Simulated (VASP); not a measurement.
All values below come from PBEsol GGA, VASP's PBE PAW potentials (set 64) (plane waves; VASP).

The input files of a VASP run:

### INCAR
```
SYSTEM = SmPd
PREC = Accurate; ENCUT = 300; LREAL = .FALSE.
LASPH = .TRUE.
EDIFF = 1E-6; NELM = 100; ALGO = Normal
LMAXMIX = 6
ISMEAR = -1; SIGMA = 0.1
GGA = PS
ISPIN = 2
ISIF = 2
LWAVE = .FALSE.; LCHARG = .FALSE.; LORBIT = 11
```

File KPOINTS:
```
K-points
0
G
  3 3 2
```

POSCAR:
```
SmPd
1
    1.9015600000    -5.3466100000     0.0000000000
    1.9015600000     5.3466100000     0.0000000000
    0.0000000000     0.0000000000     4.6100100000
Sm Pd
2 2
Direct
  0.1366700000   0.8633300000   0.7500000000
  0.8633300000   0.1366700000   0.2500000000
  0.4143300000   0.5856700000   0.7500000000
  0.5856700000   0.4143300000   0.2500000000
```

POTCAR, in this order: Sm Pd (PBE.64 set). Program: vasp_std. The INCAR's line for the spin-polarised start is left out here.

The run wrote:

OSZICAR:
```
       N       E                     dE             d eps       ncg     rms          rms(c)
DAV:   1     0.364161447528E+03    0.36416E+03   -0.14591E+04  1400   0.212E+03
DAV:   2     0.524980668175E+02   -0.31166E+03   -0.27412E+03  1316   0.294E+02
DAV:   3    -0.199424627633E+02   -0.72441E+02   -0.67714E+02  1468   0.142E+02
DAV:   4    -0.302346881270E+02   -0.10292E+02   -0.10041E+02  2196   0.549E+01
DAV:   5    -0.311517019715E+02   -0.91701E+00   -0.86663E+00  1988   0.156E+01    0.521E+01
DAV:   6    -0.410458732628E+02   -0.98942E+01   -0.31260E+01  1740   0.604E+01    0.132E+02
DAV:   7    -0.373420809774E+02    0.37038E+01   -0.39390E+00  1860   0.370E+01    0.331E+01
DAV:   8    -0.446922606875E+02   -0.73502E+01   -0.61815E+01  1796   0.108E+02    0.897E+01
DAV:   9    -0.371831237570E+02    0.75091E+01   -0.17123E+01  2048   0.300E+01    0.405E+01
DAV:  10    -0.339133165417E+02    0.32698E+01   -0.11957E+01  1980   0.246E+01    0.368E+01
DAV:  11    -0.342634667589E+02   -0.35015E+00   -0.33076E+00  2148   0.659E+00    0.179E+01
DAV:  12    -0.342490210742E+02    0.14446E-01   -0.24237E-01  1884   0.372E+00    0.186E+01
DAV:  13    -0.342449615656E+02    0.40595E-02   -0.53971E-02  2060   0.186E+00    0.159E+01
DAV:  14    -0.342474487730E+02   -0.24872E-02   -0.11303E-02  2180   0.657E-01    0.144E+01
DAV:  15    -0.342468451044E+02    0.60367E-03   -0.24631E-03  2072   0.358E-01    0.139E+01
DAV:  16    -0.342448173088E+02    0.20278E-02   -0.18300E-03  2020   0.409E-01    0.128E+01
DAV:  17    -0.342435647820E+02    0.12525E-02   -0.48380E-03  2080   0.703E-01    0.112E+01
DAV:  18    -0.342423349332E+02    0.12298E-02   -0.26280E-03  2044   0.497E-01    0.101E+01
DAV:  19    -0.342434253239E+02   -0.10904E-02   -0.35086E-03  2024   0.580E-01    0.881E+00
DAV:  20    -0.342427151355E+02    0.71019E-03   -0.10446E-03  2008   0.354E-01    0.817E+00
DAV:  21    -0.342427077581E+02    0.73774E-05   -0.28455E-04  2216   0.105E-01    0.709E+00
DAV:  22    -0.342426635066E+02    0.44251E-04   -0.22955E-04  2020   0.139E-01    0.525E+00
DAV:  23    -0.342426147734E+02    0.48733E-04   -0.12527E-04  1984   0.998E-02    0.399E+00
DAV:  24    -0.342426827240E+02   -0.67951E-04   -0.19210E-04  1964   0.155E-01    0.283E+00
DAV:  25    -0.342426262846E+02    0.56439E-04   -0.67975E-05  1932   0.106E-01    0.239E+00
DAV:  26    -0.342426612893E+02   -0.35005E-04   -0.11225E-04  1976   0.114E-01    0.149E+00
DAV:  27    -0.342426285119E+02    0.32777E-04   -0.10363E-04  1900   0.115E-01    0.575E-01
DAV:  28    -0.342426357048E+02   -0.71928E-05   -0.39117E-05  2040   0.399E-02    0.309E-01
DAV:  29    -0.342426344258E+02    0.12789E-05   -0.11135E-05  1436   0.244E-02    0.216E-01
DAV:  30    -0.342426351286E+02   -0.70276E-06   -0.35061E-06  1076   0.197E-02
   1 F= -.34242635E+02 E0= -.33943352E+02  d E =-.598566E+00  mag=    11.8361
```

OUTCAR:
```
------------------------ aborting loop because EDIFF is reached ----------------------------------------
  FORCE on cell =-STRESS in cart. coord.  units (eV):
  Direction    XX          YY          ZZ          XY          YZ          ZX
  --------------------------------------------------------------------------------------
  Total       -0.7043200     -0.3135495     -1.8592319      0.0000000      0.0000000      0.0000000
  in kB      -12.0381622     -5.3591548    -31.7777930      0.0000000      0.0000000      0.0000000
  external PRESSURE =     -16.3917034 kB  Pullay stress =       0.0000000 kB
  volume of cell :       93.74
      direct lattice vectors                 reciprocal lattice vectors
     1.901560000 -5.346610000  0.000000000     0.262942006 -0.093517201  0.000000000
     1.901560000  5.346610000  0.000000000     0.262942006  0.093517201  0.000000000
     0.000000000  0.000000000  4.610010000     0.000000000  0.000000000  0.216919269
 POSITION                                       TOTAL-FORCE (eV/Angst)
 -----------------------------------------------------------------------------------
      1.90156      3.88517      3.45751         0.000000     -0.018020      0.000000
      1.90156     -3.88517      1.15250         0.000000      0.018020     -0.000000
      1.90156      0.91609      3.45751         0.000000     -0.137619     -0.000000
      1.90156     -0.91609      1.15250         0.000000      0.137619     -0.000000
 -----------------------------------------------------------------------------------
    total drift:                               -0.000000     -0.000000     -0.000000
  FREE ENERGIE OF THE ION-ELECTRON SYSTEM (eV)
  ---------------------------------------------------
  free  energy   TOTEN  =       -34.2426351286 eV

  energy  without entropy=      -33.6440695544  energy(sigma->0) =      -33.94335234

 total charge

# of ion       s       p       d       f       tot
--------------------------------------------------
    1        2.058   5.603   0.449   5.482  13.592
    2        2.058   5.603   0.449   5.482  13.592
    3        0.623   0.262   8.562   0.000   9.446
    4        0.623   0.262   8.562   0.000   9.446
--------------------------------------------------
tot          5.361  11.729  18.021  10.965  46.076

 magnetization (x)

# of ion       s       p       d       f       tot
--------------------------------------------------
    1       -0.004  -0.059   0.110   5.435   5.481
    2       -0.004  -0.059   0.110   5.435   5.481
    3        0.001   0.065  -0.070   0.000  -0.004
    4        0.001   0.065  -0.070   0.000  -0.004
--------------------------------------------------
tot         -0.006   0.012   0.078  10.870  10.954
```
(Selected blocks of OUTCAR.)

At this cut-off the stress carries a Pulay error, which pulls relaxed volumes low.  The run started from parallel moments on the two Sm atoms (ferromagnetic); no other magnetic order is compared here. The Sm 4f electrons are in the valence with no Hubbard U, and a plain GGA describes such localised open shells poorly, so the 4f filling, moments and stress shouldn't be taken as those of real SmPd.

The structure comes from a computed database's SmPd entry (Cmcm); how it stands against other phases isn't given here. The cell was not relaxed at this level. The k-mesh is coarse (spacing up to 0.68 per Å, 2π included), so the numbers may not be converged in it. The run is one of a series of settings (KPOINTS 3×3×2 Γ-centred mesh against the base run), some of them coarse on purpose. VASP warned that the highest band is occupied, so more bands are needed.
